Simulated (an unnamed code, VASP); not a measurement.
# Cross-check of MoS2 (armchair MoS2 ribbon N=9 bare edges) between VASP and the unnamed code

Aim: how closely do two programs agree when they are given the same cell, functional and k mesh? Of the first pair: The structure shown is the start of the unnamed-code relaxation below; VASP solves that cell, so the two are compared at the walk's first step.

Calculated with the unnamed code; plane waves, with VASP 6.6.1 beside it; PBE.

### Step 1. Set-up

The cell holds 27 atoms: 9 Mo and 18 S. Cell: a = 19.720 Å, b = 10.120 Å, c = 5.508 Å, α = 90.0°, β = 90.0°, γ = 90.0°. Vacuum lies along a and b. The structure's axis is c.

### Step 2. The unnamed code: relaxation, PBE

The unnamed code runs on its default PAW (the set named soft_2) files.

The two programs are compared at the cell with which this relaxation starts, whose forces are those of its first step.

File input.yaml:

```yaml
crystal:
  lattice:
    - [19.72, 0.0, 0.0]
    - [0.0, 10.12, 0.0]
    - [0.0, 0.0, 5.5079215681]
  atoms:
    - { symbol: Mo, position: [0.177484787, 0.5, 0.0], spin: 0.3 }
    - { symbol: Mo, position: [0.338742394, 0.5, 0.0] }
    - { symbol: Mo, position: [0.5, 0.5, 0.0] }
    - { symbol: Mo, position: [0.661257606, 0.5, 0.0] }
    - { symbol: Mo, position: [0.822515213, 0.5, 0.0], spin: 0.3 }
    - { symbol: S, position: [0.177484787, 0.654150198, 0.333333333] }
    - { symbol: S, position: [0.177484787, 0.345849802, 0.333333333] }
    - { symbol: S, position: [0.338742394, 0.654150198, 0.333333333] }
    - { symbol: S, position: [0.338742394, 0.345849802, 0.333333333] }
    - { symbol: S, position: [0.5, 0.654150198, 0.333333333] }
    - { symbol: S, position: [0.5, 0.345849802, 0.333333333] }
    - { symbol: S, position: [0.661257606, 0.654150198, 0.333333333] }
    - { symbol: S, position: [0.661257606, 0.345849802, 0.333333333] }
    - { symbol: S, position: [0.822515213, 0.654150198, 0.333333333] }
    - { symbol: S, position: [0.822515213, 0.345849802, 0.333333333] }
    - { symbol: Mo, position: [0.25811359, 0.5, 0.5] }
    - { symbol: Mo, position: [0.419371197, 0.5, 0.5] }
    - { symbol: Mo, position: [0.580628803, 0.5, 0.5] }
    - { symbol: Mo, position: [0.74188641, 0.5, 0.5] }
    - { symbol: S, position: [0.25811359, 0.654150198, 0.833333333] }
    - { symbol: S, position: [0.25811359, 0.345849802, 0.833333333] }
    - { symbol: S, position: [0.419371197, 0.654150198, 0.833333333] }
    - { symbol: S, position: [0.419371197, 0.345849802, 0.833333333] }
    - { symbol: S, position: [0.580628803, 0.654150198, 0.833333333] }
    - { symbol: S, position: [0.580628803, 0.345849802, 0.833333333] }
    - { symbol: S, position: [0.74188641, 0.654150198, 0.833333333] }
    - { symbol: S, position: [0.74188641, 0.345849802, 0.833333333] }
magnetization:
  spin_polarized: true
kpoints:
  mp_grid: { grid: [1, 1, 15] }
scf:
  occupations: { method: fermi_dirac, width: 0.05 }
hamiltonian:
  xc: pbe
relax:
  cell: { fix: [a, b, alpha, beta, gamma] }
  max_steps: 45
  f_tol: 0.03
```

Started as:

```bash
$ dft run input.yaml --threads 4 --pin off --max-ram 16384MiB --backend cpu --events-out ev --progress --plain --runs-dir out
```

Numbers of over 12 decimals in the logs are rounded to 6 here.

What it wrote:

```text
Engine: dft, x86_64-unknown-linux-gnu
Pseudopotentials: kind: paw
Pseudopotential: Mo, paw, valence charge 14, recommended cutoff 420 eV (normal), Mo.paw
Pseudopotential: S, paw, valence charge 6, recommended cutoff 420 eV (normal), S.paw
Functional definition: PBE
  parameter kappa = 0.804
  parameter beta = 0.066725
  exchange = pbe_x(kappa = kappa, mu = beta*pi^2/3)
  correlation = pbe_c(beta = beta)
Crystal: 27 atoms, lattice volume = 1099.196 Å³
Basis set: ecut = 420 eV, 21447 PW (Γ), exchange–correlation on 270×144×80 points (8 copies of the dense FFT grid, shifted against one another)
Bands: 145, of which v1, the nominal top of the filled ones, is band 117 counted from 1 (116 counted from 0)
Symmetry: 4 space group operations
Space group: Pmm2 (ITA 25), of the structure as read, at distance tolerance 1.0e-4 Å
Magnetic group: BNS 25.57 (UNI 155), of the structure as read, at distance tolerance 1.0e-4 Å
k-points: 8 of 15 (time reversal used)
Non-local potential: Mo, projectors of the file, l = 0: 3, l = 1: 2, l = 2: 2, l = 3: 1
Non-local potential: S, projectors of the file, l = 0: 2, l = 1: 2, l = 2: 2
PAW form: soft (Blöchl's): semilocal exchange-correlation on the pseudo side does not see the compensation charge
PAW one-centre angular grid: Mo, 590 points (default); XC on 64 Gauss nodes
PAW one-centre angular grid: S, 110 points (default); XC on 64 Gauss nodes
Initial density: superposition of atomic densities (neutral atoms: chi_scale 0, normalization atom)
Starting moments: Σ|m| = 0.6 μB on 2 of 27 sites
Initial wavefunctions: pseudopotential atomic-orbital guess
Functional: x = pbe(κ = 0.804, μ = 0.219515), c = pbe(β = 0.066725)
SCF iter   1: F=—  HF=-60870.842753 eV  |F-HF|=—  |Δ(HF+E_count)|=         —  Δρ=3.05e-2 (↑3.05e-2 ↓2.99e-2)  dr2=6.82e1  dr2_m=8.59e-3  M=0.148 μB ∫|m|=0.546 μB  β_m=0.30  ethr=3.10e-3  ⟨swp⟩=8.0  Hψ=10286  notcnv=0
Mixer restart at iter 1: flushing history
preconditioner: auto → LDOS  [metal: Δε(μ)=0.071 eV  Ē_g=8.108 eV  σ=0.050 eV  W_gap=0.34  n_scr=168 (ndim 8)  ℏωp=14.3 eV  f_vac=0.476  D(μ)=2.78/eV (n_scr^D=6)]
spin=Collinear: LDOS preconditioning applied to the charge; magnetization (m = ρ↑ − ρ↓) channel mixes plain (no charge-response kernel on spin).
SCF iter   2: F=—  HF=-60859.135927 eV  |F-HF|=—  |Δ(HF+E_count)|=    1.17e1  Δρ=1.24e-2 (↑1.24e-2 ↓1.21e-2)  dr2=1.54e1  dr2_m=5.87e-3  M=0.028 μB ∫|m|=0.564 μB  β_m=0.30  ethr=3.10e-3  ⟨swp⟩=3.0  Hψ=5150  notcnv=0  defer=235
preconditioner: auto → Resta (q_TF=auto, 2.108 Å⁻¹)  ε∞=4.9  [insulator: Δε(μ)=0.287 eV  Ē_g=7.246 eV  σ=0.050 eV  W_gap=0.89  n_scr=168 (ndim 8)  ℏωp=14.3 eV  f_vac=0.483  D(μ)=0.66/eV (n_scr^D=2)  ε∞_Penn≈4.9  vacuum switching on, ρ_ref=3.8e-3 e/Å³]
spin=Collinear: Resta preconditioning applied to the charge; magnetization (m = ρ↑ − ρ↓) channel mixes plain (no charge-response kernel on spin).
SCF iter   3: F=—  HF=-60857.586394 eV  |F-HF|=—  |Δ(HF+E_count)|=    1.55e0  Δρ=8.26e-3 (↑8.26e-3 ↓8.18e-3)  dr2=3.64e0  dr2_m=3.09e-3  M=0.051 μB ∫|m|=0.536 μB  β_m=0.42  ethr=3.10e-3  ⟨swp⟩=3.1  Hψ=3482  notcnv=0  defer=196
SCF iter   4: F=—  HF=-60856.905155 eV  |F-HF|=—  |Δ(HF+E_count)|=   6.81e-1  Δρ=4.34e-3 (↑4.34e-3 ↓4.33e-3)  dr2=1.59e0  dr2_m=1.17e-3  M=0.053 μB ∫|m|=0.470 μB  β_m=0.44  ethr=1.55e-3  ⟨swp⟩=3.1  Hψ=3452  notcnv=0  defer=196
SCF iter   5: F=—  HF=-60856.755462 eV  |F-HF|=—  |Δ(HF+E_count)|=   1.50e-1  Δρ=2.13e-3 (↑2.13e-3 ↓2.12e-3)  dr2=3.73e-1  dr2_m=6.51e-4  M=0.035 μB ∫|m|=0.425 μB  β_m=0.43  ethr=6.79e-4  ⟨swp⟩=3.9  Hψ=3973  notcnv=0  defer=200
SCF iter   6: F=—  HF=-60856.728101 eV  |F-HF|=—  |Δ(HF+E_count)|=   2.74e-2  Δρ=8.23e-4 (↑7.74e-4 ↓8.23e-4)  dr2=4.08e-2  dr2_m=4.05e-4  M=0.036 μB ∫|m|=0.377 μB  β_m=0.52  ethr=1.60e-4  ⟨swp⟩=2.1  Hψ=3113  notcnv=0  defer=200
SCF iter   7: F=—  HF=-60856.732772 eV  |F-HF|=—  |Δ(HF+E_count)|=         —  Δρ=6.23e-4 (↑6.23e-4 ↓4.93e-4)  dr2=1.93e-2  dr2_m=1.54e-3  M=0.015 μB ∫|m|=0.233 μB  β_m=0.52  ethr=1.74e-5  ⟨swp⟩=2.0  Hψ=3191  notcnv=0  defer=200
SCF iter   8: F=—  HF=-60856.732919 eV  |F-HF|=—  |Δ(HF+E_count)|=   1.47e-4  Δρ=3.59e-4 (↑3.59e-4 ↓2.92e-4)  dr2=3.62e-3  dr2_m=6.93e-4  M=0.011 μB ∫|m|=0.178 μB  β_m=0.76  ethr=8.25e-6  ⟨swp⟩=2.0  Hψ=3108  notcnv=0  defer=200
SCF iter   9: F=—  HF=-60856.735067 eV  |F-HF|=—  |Δ(HF+E_count)|=   2.15e-3  Δρ=4.09e-4 (↑4.05e-4 ↓4.09e-4)  dr2=1.70e-2  dr2_m=2.01e-4  M=0.007 μB ∫|m|=0.106 μB  β_m=0.49  ethr=1.55e-6  ⟨swp⟩=2.0  Hψ=3962  notcnv=0  defer=200  recentre
SCF iter  10: F=—  HF=-60856.733382 eV  |F-HF|=—  |Δ(HF+E_count)|=   1.69e-3  Δρ=1.14e-4 (↑1.08e-4 ↓1.14e-4)  dr2=1.48e-4  dr2_m=1.01e-4  M=0.005 μB ∫|m|=0.082 μB  β_m=0.76  ethr=1.55e-6  ⟨swp⟩=2.0  Hψ=3782  notcnv=0  defer=200
[...]
spin=Collinear: Resta preconditioning applied to the charge; magnetization (m = ρ↑ − ρ↓) channel mixes plain (no charge-response kernel on spin).
SCF iter   2: F=—  HF=-60857.461631 eV  |F-HF|=—  |Δ(HF+E_count)|=   1.96e-4  Δρ=1.08e-6 (↑1.08e-6 ↓1.06e-6)  dr2=1.20e-8  dr2_m=4.56e-12  M=0.000 μB ∫|m|=0.000 μB  β_m=0.58  ethr=2.56e-11  ⟨swp⟩=3.2  Hψ=6113  notcnv=0
[...]
relax step   7: F+E_penalty+E_count = -60857.46163067 eV  Δ(F+E_penalty+E_count) = +2.907e-4 eV  max|allowed force component| = 2.634e-2 eV/Å  Δτ_max = 0.0000 Å  P = +0.022 GPa  Ω = 1092.995 Å³  fix = [a, b, alpha, beta, gamma]  reactions: a +0.003, b +0.048 GPa  stress off target by 1.64e-2 GPa on what of the cell is left free  SCF on the basis re-selected at this cell (its energy is not comparable with the rows above)  (6 SCF iters)
basis re-selected at this cell: Δ(F+E_penalty+E_count) = +2.907e-4 eV, ΔP = +0.000 GPa vs the last step (what re-selecting the basis moved, of the pressure what is left beyond the Pulay correction that the steps carried, after the strain that the cell walked since its last selection, with what the two solves' SCF thresholds leave and, on support functions, any second-order correction that the steps lacked; it is no m [...]
SCF converged after 6 iterations
Magnetization: 0.0000 μB (117.0000 up, 117.0000 down)
Absolute magnetization: 0.0000 μB (∫|ρ↑−ρ↓|, with the PAW one-centre terms)
Spin contamination: 0.0000 ħ² per cell (⟨S²⟩ above its minimum at these occupations)
Per-site moments (μB) at R_I (Å): [(1.7167742842752072e-7, 0.943066), (-6.767321856284218e-8, 0.992952), (1.7021002974645248e-8, 0.992785), (-6.767321856528385e-8, 0.992952), (1.7167742834898917e-7, 0.943066), (-3.9135535714027785e-8, 0.943066), (-3.913553563310388e-8, 0.943066), (2.872544250504149e-9, 0.995309), (2.8725443033930967e-9, 0.995309), (-4.09191183129607e-9, 0.992785), (-4.091911806895253e-9, 0.992785), ( [...]
Free energy (F): -60857.461631 eV
Harris-Foulkes:  -60857.461631 eV  (|F-HF|=6.55e-11)
Internal energy: -60857.456677 eV  (E = F + TS)
E sigma→0 (E₀):  -60857.459154 eV
Entropy (-TS):   -0.004953 eV (-0.183 meV/atom)
Fermi energy:    1.834012 eV
--- Per-component energies (eV) ---
  E_band       = -3459.186987
  E_kinetic    = 5888.340233
  E_local      = -67424.041110  (includes V_loc(G=0)·N_el)
  E_nonlocal   = 1795.693195
  E_hartree    = 30645.320071
  E_xc         = -3395.145308
  E_vxc        = -3628.909664  (∫ρ·V_xc dr)
  E_paw        = -39614.372925  (= ΣΔE_a)
  E_vpaw       = -1380.909804  (= ΣTr[D̂ρ^β])
  E_aug_tail   = 0.000384  (compensation charges beyond the density's cutoff)
  E_ewald      = 11246.748783
  E_smearing   = -0.004953  (= −TS)
  E_closure    = 0.000000  (closes the sum)
  Σ components = -60857.461631   (vs F -60857.461631, Δ=0.00e0)
--- Forces (eV/Å), atoms counted from 1 ---
  atom   1  Mo     0.02634324    -0.00000000    -0.02260773
  atom   2  Mo    -0.00089296     0.00000000    -0.00400454
  atom   3  Mo    -0.00000000     0.00000000    -0.00355406
  atom   4  Mo     0.00089296    -0.00000000    -0.00400454
  atom   5  Mo    -0.02634324     0.00000000    -0.02260773
  atom   6  S     -0.00988941     0.01152040     0.01184405
  atom   7  S     -0.00988941    -0.01152040     0.01184405
  atom   8  S     -0.00279729    -0.00090552     0.00025044
  atom   9  S     -0.00279729     0.00090552     0.00025044
  atom  10  S      0.00000000    -0.00239146     0.00187956
  atom  11  S     -0.00000000     0.00239146     0.00187956
  atom  12  S      0.00279729    -0.00090552     0.00025044
  atom  13  S      0.00279729     0.00090552     0.00025044
  atom  14  S      0.00988941     0.01152040     0.01184405
  atom  15  S      0.00988941    -0.01152040     0.01184405
  atom  16  Mo     0.00690165    -0.00000000     0.00943230
  atom  17  Mo    -0.00281655     0.00000000     0.00078950
  atom  18  Mo     0.00281655    -0.00000000     0.00078950
  atom  19  Mo    -0.00690165     0.00000000     0.00943230
  atom  20  S     -0.00272833    -0.00380643    -0.00430928
  atom  21  S     -0.00272833     0.00380643    -0.00430928
  atom  22  S     -0.00003454    -0.00121618     0.00035859
  atom  23  S     -0.00003454     0.00121618     0.00035859
  atom  24  S      0.00003454    -0.00121618     0.00035859
  atom  25  S      0.00003454     0.00121618     0.00035859
  atom  26  S      0.00272833    -0.00380643    -0.00430928
  atom  27  S      0.00272833     0.00380643    -0.00430928
  max |Σ_I F_I| component: 6.71e-7 eV/Å
--- Stress (GPa, compression-positive) ---
        0.002627      -0.000000      -0.000000
       -0.000000       0.048440      -0.000000
       -0.000000      -0.000000       0.016356
  P = ⅓ Tr σ = 0.0225 GPa (0.225 kbar)
--- Relaxed structure (6 steps of the walk, 6 accepted, 1 SCFs on fresh bases) ---
  F+E_penalty+E_count = -60857.46163067 eV   max|allowed force component| = 2.634e-2 eV/Å   (the final SCF, on the basis selected at the relaxed cell)
  cell:  # Å, volume = 1092.9954 Å³
    - [19.72, 0.0, 0.0]
    - [0.0, 10.12, 0.0]
    - [0.0, 0.0, 5.476851]
  atoms:
    - { symbol: Mo, position: [0.185968, 0.5, 0.021887] }
    - { symbol: Mo, position: [0.338210, 0.5, -0.00566464] }
    - { symbol: Mo, position: [0.500000, 0.5, 0.00113929] }
    - { symbol: Mo, position: [0.661790, 0.5, -0.00566464] }
    - { symbol: Mo, position: [0.814032, 0.5, 0.021887] }
    - { symbol: S, position: [0.172893, 0.653657, 0.324248] }
    - { symbol: S, position: [0.172893, 0.346343, 0.324248] }
    - { symbol: S, position: [0.336627, 0.651564, 0.334375] }
    - { symbol: S, position: [0.336627, 0.348436, 0.334375] }
    - { symbol: S, position: [0.500000, 0.655308, 0.333937] }
    - { symbol: S, position: [0.500000, 0.344692, 0.333937] }
    - { symbol: S, position: [0.663373, 0.651564, 0.334375] }
    - { symbol: S, position: [0.663373, 0.348436, 0.334375] }
    - { symbol: S, position: [0.827107, 0.653657, 0.324248] }
    - { symbol: S, position: [0.827107, 0.346343, 0.324248] }
    - { symbol: Mo, position: [0.253439, 0.5, 0.508390] }
    - { symbol: Mo, position: [0.419407, 0.5, 0.499565] }
    - { symbol: Mo, position: [0.580593, 0.5, 0.499565] }
    - { symbol: Mo, position: [0.746561, 0.5, 0.508390] }
    - { symbol: S, position: [0.258342, 0.657923, 0.828685] }
    - { symbol: S, position: [0.258342, 0.342077, 0.828685] }
    - { symbol: S, position: [0.419459, 0.654665, 0.833350] }
    - { symbol: S, position: [0.419459, 0.345335, 0.833350] }
    - { symbol: S, position: [0.580541, 0.654665, 0.833350] }
    - { symbol: S, position: [0.580541, 0.345335, 0.833350] }
    - { symbol: S, position: [0.741658, 0.657923, 0.828685] }
    - { symbol: S, position: [0.741658, 0.342077, 0.828685] }
```

Wall time 10 min (4 threads of Intel Xeon Platinum 8259CL at 2.50GHz (Skylake/Cascade Lake), shared host); peak memory 4 GiB.

Reading the cycles: dr2 is the Hartree energy of the density residual (eV), the measure of convergence; HF is the Harris–Foulkes estimate of the energy, which meets the free energy F at convergence.

[end of part 1 of 3]

[Lines on the potential files, build, host, timing and source positions are cut from VASP's logs without a mark.]

[Logs are printed without paths, hosts, clocks, repeated set-up lines and the standing remarks that a program may print on its own settings, such as how far it seeks lower states.]

[Hosts, paths, dates, database ids (printed as entryN), source tags and the programs' standing remarks are cut or masked in the printed files.]

[VASP runs that did not converge can be left out without a line of their own.]
